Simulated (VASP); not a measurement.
These are LDA (Ceperley-Alder, Perdew-Zunger), VASP's LDA PAW potentials (set 64) (plane waves; VASP 6.6.1) values and carry that method's errors. For the first row: Run with 400 eV cut-off, 17×17×17 Γ-centred mesh, tetrahedra with Blöchl corrections, potentials Pt Au.

```
system                   energy (eV/atom)
-----------------------  ----------------
PtAu (space group R-3m)           -5.9493
Pt (fcc)                          -7.5043
Au (fcc)                          -4.4453
```

The references are the elements' solids at the same level; no temperature or zero-point terms are added.  The PtAu cell is a hypothetical ordered one, with Pt and Au layers alternating.  Spin-orbit coupling is left out; it shifts the total energies of elements this heavy, but much of the shift cancels in a formation energy.

Question: What is the formation energy per atom of PtAu?

Answer: The references average (1×(-7.5043) + 1×(-4.4453))/2 = -5.9748 eV, so the formation energy is -5.9493 − (-5.9748) = 0.026 eV/atom.
